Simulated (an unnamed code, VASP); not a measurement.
# SiTe2 in two plane-wave programs, part 2 of 2

Wanted: the spread between two codes on one cell, functional and k mesh. The cell is taken from a series of runs on this material, whose earlier steps may have relaxed, scaled, displaced or heated it; both programs get it as it stands.

VASP 6.6.1 and the unnamed code.

So far: Starting point; the unnamed code: zone-centre phonons, PBEsol.

**3. VASP: zone-centre phonons, PBEsol**

Level of this step: PBEsol; plane waves and PAW (Si, Te) (VASP).

The same cell, functional, mesh and smearing now go to VASP, with its own data sets.

Lines of VASP's logs that name or quote its potential files are left out.

File INCAR:

```
SYSTEM = SiTe2
PREC = Accurate
ENCUT = 500
EDIFF = 1E-08
NELM = 120
ISMEAR = 1
SIGMA = 0.2
LREAL = .FALSE.
ALGO = Normal
GGA = PS
NBANDS = 14
LORBIT = 11
LWAVE = .FALSE.
LCHARG = .FALSE.
ISIF = 2
IBRION = 8
LASPH = .TRUE.
GGA_COMPAT = .FALSE.
NELMDL = -8
KPAR = 2
```

File POSCAR:

```
SiTe2
1.0
    3.8143980082      0.0000000000      0.0000000000
   -1.9071990041      3.2385937012      0.0000000000
    0.0000000000      0.0000000000     30.4240000000
Si Te
1 2
Direct
    0.0000000000      0.0000000000      0.3286878780
    0.3351465977      0.6702931954      0.3815029068
    0.6648534023      0.3297068046      0.2758728492
```

File KPOINTS:

```
Automatic mesh
0
Gamma
15 15 1
0 0 0
```

Potentials, in the order of the species: Si and Te (PBE family, release 64).

Run with:

```bash
$ mpirun -np 2 vasp_std
```

Numbers of over 12 decimals in the logs are rounded to 6 here.

Log:

```text
[banner, memory and clock lines left out]
running    2 mpi-ranks, on    1 nodes
 distrk:  each k-point on    1 cores,    2 groups
 distr:  one band on    1 cores,    1 groups

 POSCAR found type information on POSCAR SiTe
 POSCAR found :  2 types and       3 ions
|                                                                             |
|               ----> ADVICE to this user running VASP <----                  |
|                                                                             |
|     You enforced a specific xc type in the INCAR file but a different       |
|     [... a line on the potential file left out ...]
|     I HOPE YOU KNOW WHAT YOU ARE DOING!                                     |
|                                                                             |

 LDA part: xc-table for (Slater+PW92), standard interpolation
 POSCAR, INCAR and KPOINTS ok, starting setup
 FFT: planning ... GRIDC
 FFT: planning ... GRID_SOFT
 FFT: planning ... GRID
 WAVECAR not read
 entering main loop
       N       E                     dE             d eps       ncg     rms          rms(c)
DAV:   1     0.106183153303E+03    0.10618E+03   -0.42629E+03  1792   0.732E+02
DAV:   2    -0.220645181716E+01   -0.10839E+03   -0.10140E+03  3112   0.123E+02
DAV:   3    -0.124571466497E+02   -0.10251E+02   -0.10060E+02  2386   0.482E+01
DAV:   4    -0.127572414903E+02   -0.30009E+00   -0.29913E+00  2394   0.104E+01
DAV:   5    -0.127690926418E+02   -0.11851E-01   -0.11850E-01  2962   0.217E+00
DAV:   6    -0.127692307722E+02   -0.13813E-03   -0.13813E-03  2596   0.202E-01
DAV:   7    -0.127692364218E+02   -0.56496E-05   -0.56494E-05  2960   0.361E-02
DAV:   8    -0.127692365365E+02   -0.11476E-06   -0.11487E-06  2690   0.403E-03    0.928E+00
DAV:   9    -0.126853500917E+02    0.83886E-01   -0.64878E-02  2392   0.169E+00    0.510E+00
DAV:  10    -0.126550454145E+02    0.30305E-01   -0.64204E-02  2422   0.144E+00    0.438E-01
DAV:  11    -0.126547731542E+02    0.27226E-03   -0.69547E-03  2362   0.520E-01    0.307E-01
DAV:  12    -0.126546676374E+02    0.10552E-03   -0.71300E-04  2836   0.159E-01    0.156E-01
DAV:  13    -0.126543990782E+02    0.26856E-03   -0.53356E-04  2368   0.128E-01    0.134E-01
DAV:  14    -0.126545007643E+02   -0.10169E-03   -0.62487E-05  2218   0.498E-02    0.347E-02
[...]
DAV:  22    -0.126548254982E+02   -0.54553E-05   -0.12877E-07  2230   0.108E-03    0.485E-04
DAV:  23    -0.126548268502E+02   -0.13520E-05   -0.20719E-08  2248   0.474E-04    0.307E-04
DAV:  24    -0.126548285355E+02   -0.16853E-05   -0.23537E-08  2158   0.419E-04    0.206E-04
DAV:  25    -0.126548289441E+02   -0.40864E-06   -0.61335E-10  1898   0.125E-04    0.142E-04
DAV:  26    -0.126548293157E+02   -0.37165E-06   -0.28109E-09  1750   0.165E-04    0.102E-04
DAV:  27    -0.126548293957E+02   -0.79915E-07    0.30566E-10  1766   0.702E-05    0.500E-05
DAV:  28    -0.126548294115E+02   -0.15855E-07    0.67553E-10  1778   0.313E-05    0.327E-05
DAV:  29    -0.126548294192E+02   -0.76985E-08    0.74403E-10  1544   0.232E-05
   1 F= -.12654829E+02 E0= -.12654787E+02  d E =-.126323E-03
 Linear response reoptimize wavefunctions to high precision
DAV:   1    -0.126548294200E+02   -0.76557E-09    0.76786E-10  1790   0.101E-05
DAV:   2    -0.126548294200E+02    0.68212E-11    0.77408E-10  1814   0.497E-06
 Linear response DOF=           6
 Linear response progress:
  Degree of freedom:   1/  6
       N       E                     dE             d eps       ncg     rms          rms(c)
RMM:   1    -0.191098060474E-01   -0.19110E-01    0.13492E-02  4389   0.846E-01
RMM:   2    -0.165574781637E-01    0.25523E-02   -0.14522E-03  2897   0.215E-01    0.971E-02
RMM:   3    -0.165882943819E-01   -0.30816E-04   -0.68062E-05  2900   0.518E-02    0.552E-02
RMM:   4    -0.166523119467E-01   -0.64018E-04   -0.24316E-05  2906   0.265E-02    0.506E-03
RMM:   5    -0.166432326288E-01    0.90793E-05   -0.11816E-06  3112   0.675E-03    0.219E-03
RMM:   6    -0.166350877624E-01    0.81449E-05   -0.18749E-07  3127   0.220E-03    0.790E-04
RMM:   7    -0.166359308577E-01   -0.84310E-06   -0.15413E-08  3074   0.781E-04    0.272E-04
RMM:   8    -0.166364959215E-01   -0.56506E-06   -0.18354E-09  3179   0.217E-04    0.534E-05
RMM:   9    -0.166365871683E-01   -0.91247E-07   -0.16861E-12  2996   0.116E-04    0.369E-05
RMM:  10    -0.166365908471E-01   -0.36788E-08    0.18885E-09  3333   0.309E-05    0.438E-06
 first order change of Fermi-energy   0.18020E-03
 force on displaced ion       1 direction 1 :  -3.919   0.000   0.000
 Linear response progress:
  Degree of freedom:   2/  6
       N       E                     dE             d eps       ncg     rms          rms(c)
RMM:   1    -0.189051687510E-01   -0.18905E-01    0.12646E-02  4432   0.840E-01
RMM:   2    -0.164541207814E-01    0.24510E-02   -0.14246E-03  2883   0.213E-01    0.963E-02
RMM:   3    -0.164807442167E-01   -0.26623E-04   -0.73796E-05  2956   0.524E-02    0.543E-02
RMM:   4    -0.165417445982E-01   -0.61000E-04   -0.26770E-05  3025   0.270E-02    0.748E-03
RMM:   5    -0.165388443740E-01    0.29002E-05   -0.18906E-06  3076   0.743E-03    0.275E-03
RMM:   6    -0.165277297922E-01    0.11115E-04   -0.43527E-07  3127   0.324E-03    0.910E-04
RMM:   7    -0.165266298565E-01    0.10999E-05   -0.28468E-08  3215   0.993E-04    0.386E-04
RMM:   8    -0.165280996697E-01   -0.14698E-05   -0.68052E-09  3114   0.417E-04    0.103E-04
RMM:   9    -0.165281578465E-01   -0.58177E-07   -0.48433E-11  3242   0.123E-04    0.319E-05
RMM:  10    -0.165281499865E-01    0.78600E-08    0.21330E-09  3211   0.706E-05    0.190E-05
 first order change of Fermi-energy   0.47829E-03
 force on displaced ion       1 direction 2 :  -0.000  -4.082   0.295
 Linear response progress:
  Degree of freedom:   3/  6
       N       E                     dE             d eps       ncg     rms          rms(c)
RMM:   1    -0.343371358384E-01   -0.34337E-01    0.38513E-02  4728   0.972E-01
RMM:   2    -0.299524803657E-01    0.43847E-02   -0.26061E-03  2897   0.303E-01    0.161E-01
RMM:   3    -0.298486988565E-01    0.10378E-03   -0.20248E-04  3157   0.784E-02    0.811E-02
RMM:   4    -0.298078868675E-01    0.40812E-04   -0.64968E-05  2970   0.383E-02    0.285E-02
RMM:   5    -0.298015332816E-01    0.63536E-05   -0.89261E-06  3156   0.137E-02    0.886E-03
RMM:   6    -0.298076258684E-01   -0.60926E-05   -0.69015E-07  3133   0.488E-03    0.344E-03
RMM:   7    -0.298119391825E-01   -0.43133E-05   -0.19927E-07  3203   0.212E-03    0.342E-04
RMM:   8    -0.298117025660E-01    0.23662E-06   -0.17416E-08  3293   0.566E-04    0.274E-04
RMM:   9    -0.298114341138E-01    0.26845E-06   -0.25172E-08  3334   0.568E-04    0.110E-04
RMM:  10    -0.298116038934E-01   -0.16978E-06    0.41792E-09  3343   0.106E-04    0.477E-05
RMM:  11    -0.298117086000E-01   -0.10471E-06    0.79873E-09  3359   0.246E-04    0.222E-05
RMM:  12    -0.298116847978E-01    0.23802E-07    0.46209E-08  3549   0.132E-04    0.146E-05
RMM:  13    -0.298116351024E-01    0.49695E-07    0.22440E-08  3503   0.964E-05    0.114E-05
RMM:  14    -0.298116481444E-01   -0.13042E-07    0.50730E-08  3374   0.168E-05    0.640E-06
RMM:  15    -0.298116481112E-01    0.33137E-10    0.45340E-09  3513   0.261E-05    0.683E-06
 first order change of Fermi-energy   0.82868E-04
 force on displaced ion       1 direction 3 :   0.000   0.295  -8.848
 Linear response progress:
  Degree of freedom:   4/  6
       N       E                     dE             d eps       ncg     rms          rms(c)
RMM:   1    -0.414979009703E-01   -0.41498E-01    0.35530E-02  7628   0.105E+00
RMM:   2    -0.410237955149E-01    0.47411E-03   -0.21286E-03  5169   0.285E-01    0.716E-02
RMM:   3    -0.410851481427E-01   -0.61353E-04   -0.13386E-04  5102   0.696E-02    0.514E-02
RMM:   4    -0.411560615161E-01   -0.70913E-04   -0.21095E-05  5306   0.281E-02    0.145E-02
RMM:   5    -0.411810135701E-01   -0.24952E-04   -0.16351E-06  5476   0.898E-03    0.362E-03
RMM:   6    -0.411760431227E-01    0.49704E-05   -0.28078E-07  5560   0.265E-03    0.542E-04
RMM:   7    -0.411750489330E-01    0.99419E-06   -0.25502E-08  5822   0.778E-04    0.246E-04
RMM:   8    -0.411756844297E-01   -0.63550E-06    0.96437E-09  5685   0.334E-04    0.395E-05
RMM:   9    -0.411757023712E-01   -0.17942E-07    0.23653E-09  5897   0.102E-04    0.212E-05
RMM:  10    -0.411756757077E-01    0.26663E-07    0.81882E-10  5650   0.402E-05    0.790E-06
RMM:  11    -0.411756831318E-01   -0.74241E-08    0.95271E-10  5738   0.173E-05    0.512E-06
 first order change of Fermi-energy  -0.11483E-03
 force on displaced ion       2 direction 1 :  -2.587   0.005   0.000
 Linear response progress:
  Degree of freedom:   5/  6
       N       E                     dE             d eps       ncg     rms          rms(c)
RMM:   1    -0.410787419608E-01   -0.41079E-01    0.33970E-02  4345   0.104E+00
RMM:   2    -0.406193413687E-01    0.45940E-03   -0.20540E-03  2913   0.280E-01    0.710E-02
RMM:   3    -0.406803198942E-01   -0.60979E-04   -0.13114E-04  2897   0.689E-02    0.509E-02
RMM:   4    -0.407490954648E-01   -0.68776E-04   -0.21125E-05  2986   0.278E-02    0.150E-02
RMM:   5    -0.407759276337E-01   -0.26832E-04   -0.22819E-06  3105   0.930E-03    0.369E-03
RMM:   6    -0.407725614315E-01    0.33662E-05   -0.30858E-07  3158   0.280E-03    0.181E-03
RMM:   7    -0.407700400102E-01    0.25214E-05   -0.62851E-08  3145   0.122E-03    0.314E-04
RMM:   8    -0.407700184594E-01    0.21551E-07   -0.74307E-09  3288   0.394E-04    0.130E-04
RMM:   9    -0.407702720941E-01   -0.25363E-06   -0.11797E-09  3274   0.147E-04    0.348E-05
RMM:  10    -0.407702836131E-01   -0.11519E-07   -0.11365E-09  3262   0.585E-05    0.901E-06
RMM:  11    -0.407702899077E-01   -0.62945E-08   -0.26421E-09  3318   0.252E-05    0.607E-06
 first order change of Fermi-energy   0.41279E-02
 force on displaced ion       2 direction 2 :  -0.000  -2.535   0.045
 Linear response progress:
  Degree of freedom:   6/  6
       N       E                     dE             d eps       ncg     rms          rms(c)
RMM:   1    -0.808965706668E-01   -0.80897E-01    0.45424E-02  4357   0.111E+00
RMM:   2    -0.793193395270E-01    0.15772E-02   -0.27376E-03  2926   0.318E-01    0.970E-02
RMM:   3    -0.792072477278E-01    0.11209E-03   -0.22921E-04  3079   0.834E-02    0.718E-02
RMM:   4    -0.791449395784E-01    0.62308E-04   -0.41759E-05  3002   0.319E-02    0.387E-02
RMM:   5    -0.791191639375E-01    0.25776E-04   -0.18391E-05  3120   0.211E-02    0.111E-02
RMM:   6    -0.791217332884E-01   -0.25694E-05   -0.13254E-06  3117   0.618E-03    0.801E-03
RMM:   7    -0.791251989228E-01   -0.34656E-05   -0.31366E-07  3225   0.283E-03    0.143E-03
RMM:   8    -0.791260032287E-01   -0.80431E-06   -0.28048E-08  3179   0.951E-04    0.128E-03
RMM:   9    -0.791295509677E-01   -0.35477E-05   -0.14619E-07  3341   0.123E-03    0.652E-04
RMM:  10    -0.791297228480E-01   -0.17188E-06   -0.27643E-09  3319   0.246E-04    0.302E-04
RMM:  11    -0.791322742008E-01   -0.25514E-05   -0.63830E-08  3330   0.655E-04    0.263E-04
RMM:  12    -0.791327306793E-01   -0.45648E-06    0.76446E-09  3529   0.226E-04    0.192E-04
RMM:  13    -0.791328267328E-01   -0.96054E-07    0.10685E-08  3533   0.282E-04    0.300E-05
RMM:  14    -0.791329285924E-01   -0.10186E-06   -0.11055E-08  3597   0.126E-04    0.527E-05
RMM:  15    -0.791329560731E-01   -0.27481E-07   -0.49980E-08  3544   0.115E-04    0.374E-05
RMM:  16    -0.791329776710E-01   -0.21598E-07   -0.34258E-08  3578   0.412E-05    0.157E-05
RMM:  17    -0.791330186005E-01   -0.40929E-07    0.47026E-09  3509   0.401E-05    0.886E-06
RMM:  18    -0.791330239002E-01   -0.52998E-08    0.76962E-09  3349   0.128E-05    0.779E-06
 first order change of Fermi-energy   0.98184E+00
 force on displaced ion       2 direction 3 :   0.000   0.060  -7.270
 Linear response finished
```

From OUTCAR (step 3):

```text
ion  position               nearest neighbor table
   1  0.000  0.000  0.329-   3 2.70   2 2.70   3 2.71   3 2.71   2 2.71   2 2.71
   2  0.335  0.670  0.382-   1 2.70   1 2.71   1 2.71
   3  0.665  0.330  0.276-   1 2.70   1 2.71   1 2.71

  LATTYP: Found a base centered orthorhombic cell.
 ALAT       =     3.8143980082
 B/A-ratio  =     1.6980890270
 C/A-ratio  =     7.9760947690

 Subroutine GETGRP returns: Found  4 space group operations
 (whereof  2 operations were pure point group operations)

The static configuration has the point symmetry C_1h.
 The point group associated with its full space group is C_2h.

 Found     64 irreducible k-points:

   k-points           NKPTS =     64   k-points in BZ     NKDIM =     64   number of bands    NBANDS=     14

   dimension x,y,z NGX =    28 NGY =   28 NGZ =  224
   dimension x,y,z NGXF=    56 NGYF=   56 NGZF=  448

   ENCUT  =  500.0 eV  36.75 Ry    6.06 a.u.   6.95  6.85 55.47*2*pi/ulx,y,z

   NELECT =      16.0000    total number of electrons

 k-points in reciprocal lattice and weights: Automatic mesh
   0.00000000  0.00000000  0.00000000       0.004
   0.06666667  0.00000000  0.00000000       0.018
   0.13333333  0.00000000  0.00000000       0.018
   0.20000000 -0.00000000  0.00000000       0.018
   0.26666667  0.00000000  0.00000000       0.018
   0.33333333  0.00000000  0.00000000       0.018
   0.40000000  0.00000000  0.00000000       0.018
   0.46666667  0.00000000  0.00000000       0.018
   0.00000000  0.06666667  0.00000000       0.009
[...]
0.00000000  0.46666667  0.00000000       0.009
   0.06666667  0.46666667  0.00000000       0.009

 average (electrostatic) potential at core
       1 -92.3139       2 -96.5021       3 -96.5021

  Total       -0.7184956     -0.5563480      0.1047339      0.0000000      0.0033607      0.0000000
  in kB       -3.0629217     -2.3716923      0.4464771      0.0000000      0.0143266      0.0000000
  external PRESSURE =      -1.6627123 kB  Pullay stress =       0.0000000 kB

  energy-cutoff  :      500.00
  volume of cell :      375.84
      direct lattice vectors                 reciprocal lattice vectors
     3.814398008  0.000000000  0.000000000     0.262164566  0.154387999  0.000000000
    -1.907199004  3.238593701  0.000000000     0.000000000  0.308775997  0.000000000
     0.000000000  0.000000000 30.424000000     0.000000000  0.000000000  0.032868788

 POSITION                                       TOTAL-FORCE (eV/Angst)
 -----------------------------------------------------------------------------------
      0.00000      0.00000     10.00000         0.000000      0.000000      0.000000
      0.00000      2.17081     11.60684        -0.000000      0.000980      0.033730
      1.90720      1.06779      8.39316         0.000000     -0.000980     -0.033730
 -----------------------------------------------------------------------------------
    total drift:                               -0.000000      0.000000     -0.000004

 Eigenvectors and eigenvalues of the dynamical matrix
 ----------------------------------------------------

   1 f  =    9.254436 THz    58.147338 2PiTHz  308.694766 cm-1    38.273256 meV
             X         Y         Z           dx          dy          dz
      0.000000  0.000000 10.000000     0.000000   -0.058237    0.947347
      0.000000  2.170807 11.606844     0.000000    0.013293   -0.222248
      1.907199  1.067786  8.393156    -0.000000    0.013293   -0.222248

   2 f  =    6.265079 THz    39.364653 2PiTHz  208.980545 cm-1    25.910274 meV
             X         Y         Z           dx          dy          dz
      0.000000  0.000000 10.000000     0.000000    0.947407    0.058111
      0.000000  2.170807 11.606844    -0.000000   -0.222122   -0.013561
      1.907199  1.067786  8.393156    -0.000000   -0.222122   -0.013561

   3 f  =    6.152501 THz    38.657304 2PiTHz  205.225345 cm-1    25.444688 meV
             X         Y         Z           dx          dy          dz
      0.000000  0.000000 10.000000    -0.949217    0.000000    0.000000
      0.000000  2.170807 11.606844     0.222471   -0.000000    0.000000
      1.907199  1.067786  8.393156     0.222471   -0.000000   -0.000000

   4 f  =    4.401756 THz    27.657048 2PiTHz  146.826771 cm-1    18.204191 meV
             X         Y         Z           dx          dy          dz
      0.000000  0.000000 10.000000     0.000000    0.000000    0.000000
      0.000000  2.170807 11.606844    -0.000000    0.003615    0.707098
      1.907199  1.067786  8.393156     0.000000   -0.003615   -0.707098

   5 f  =    2.482281 THz    15.596634 2PiTHz   82.799994 cm-1    10.265886 meV
             X         Y         Z           dx          dy          dz
      0.000000  0.000000 10.000000    -0.000000    0.000000    0.000000
      0.000000  2.170807 11.606844    -0.707107   -0.000000    0.000000
      1.907199  1.067786  8.393156     0.707107    0.000000    0.000000

   6 f  =    2.410100 THz    15.143102 2PiTHz   80.392268 cm-1     9.967366 meV
             X         Y         Z           dx          dy          dz
      0.000000  0.000000 10.000000     0.000000   -0.000000   -0.000000
      0.000000  2.170807 11.606844     0.000000   -0.707098    0.003615
      1.907199  1.067786  8.393156    -0.000000    0.707098   -0.003615

   7 f/i=    0.000515 THz     0.003237 2PiTHz    0.017187 cm-1     0.002131 meV
             X         Y         Z           dx          dy          dz
      0.000000  0.000000 10.000000    -0.000000    0.028582   -0.313556
      0.000000  2.170807 11.606844    -0.000000    0.060745   -0.668388
      1.907199  1.067786  8.393156    -0.000000    0.060745   -0.668388

   8 f/i=    0.001580 THz     0.009927 2PiTHz    0.052703 cm-1     0.006534 meV
             X         Y         Z           dx          dy          dz
      0.000000  0.000000 10.000000     0.314622    0.000000   -0.000000
      0.000000  2.170807 11.606844     0.671198    0.000000   -0.000000
      1.907199  1.067786  8.393156     0.671198    0.000000   -0.000000

   9 f/i=    0.004700 THz     0.029530 2PiTHz    0.156772 cm-1     0.019437 meV
             X         Y         Z           dx          dy          dz
      0.000000  0.000000 10.000000     0.000000   -0.313388   -0.028967
      0.000000  2.170807 11.606844     0.000000   -0.668427   -0.060655
      1.907199  1.067786  8.393156     0.000000   -0.668427   -0.060655

 ELASTIC MODULI CONTR FROM IONIC RELAXATION (kBar)
 Direction    XX          YY          ZZ          XY          YZ          ZX
 --------------------------------------------------------------------------------
 XX         -32.4964     -5.6777    -69.9620      0.0000     15.3653      0.0000
 YY          -5.6777    -28.2029    -56.2309     -0.0000    -18.2741     -0.0000
 ZZ         -69.9620    -56.2309   -221.7938      0.0000     -0.8155      0.0000
 XY           0.0000     -0.0000      0.0000     -0.0474     -0.0000     -1.9800
 YZ          15.3653    -18.2741     -0.8155     -0.0000    -23.4083     -0.0000
 ZX           0.0000     -0.0000      0.0000     -1.9800     -0.0000    -82.7715
 --------------------------------------------------------------------------------
```

**4. Differences**

Known differences besides the potentials themselves: the unnamed code cuts the interaction across the vacuum, VASP repeats the sheet without a dipole correction; the data sets hold 36 valence electrons in the unnamed code (on its PAW soft_1 files) and 16 in VASP; the cutoff is 420 eV in the unnamed code and 500 eV in VASP; the unnamed code makes its cores anew for this functional, VASP keeps those of its PBE data sets. Total energies have different zeros and are not compared.

Compared:

| quantity | unnamed code | VASP | difference |
| --- | --- | --- | --- |
| optical mode 1 (cm⁻¹) | 79.5 | 80.4 | -1.05 % |
| optical mode 2 (cm⁻¹) | 82.0 | 82.8 | -0.99 % |
| optical mode 3 (cm⁻¹) | 146.1 | 146.8 | -0.52 % |
| optical mode 4 (cm⁻¹) | 201.9 | 205.2 | -1.63 % |
| optical mode 5 (cm⁻¹) | 205.8 | 209.0 | -1.53 % |
| optical mode 6 (cm⁻¹) | 306.3 | 308.7 | -0.78 % |

Modes are paired by rising frequency, not by their patterns, so a pair may set unlike modes beside each other; they are those without the splitting of longitudinal modes. Where the cell holds vacuum, a pressure given here is an average over it and none of the material.

**5. Outcome**

- r.m.s. difference of the optical zone-centre modes, each program's sorted by frequency (zone-centre phonons, PBEsol): 2.2 cm⁻¹
- difference in optical mode 4 (zone-centre phonons, PBEsol): -1.6 %

In words: The r.m.s. difference of the optical zone-centre modes, each program's sorted by frequency is 2.2 cm⁻¹ (zone-centre phonons, PBEsol). The data sets hold unlike numbers of valence electrons (36 in the unnamed code and 16 in VASP), so part of the differences may come from the potentials. Among the rows given in per cent, the largest difference of the zone-centre phonons, PBEsol pair is in optical mode 4, -1.6 %. Such differences can come from data sets, numerical settings and the points named under the comparisons, not from the functional's error against experiment.

[Lines on the potential files, build, host, timing and source positions are cut from VASP's logs without a mark.]

[Logs are printed without paths, hosts, clocks, repeated set-up lines and the standing remarks that a program may print on its own settings, such as how far it seeks lower states.]

[Hosts, paths, dates, database ids (printed as entryN), source tags and the programs' standing remarks are cut or masked in the printed files.]

[VASP runs that did not converge can be left out without a line of their own.]
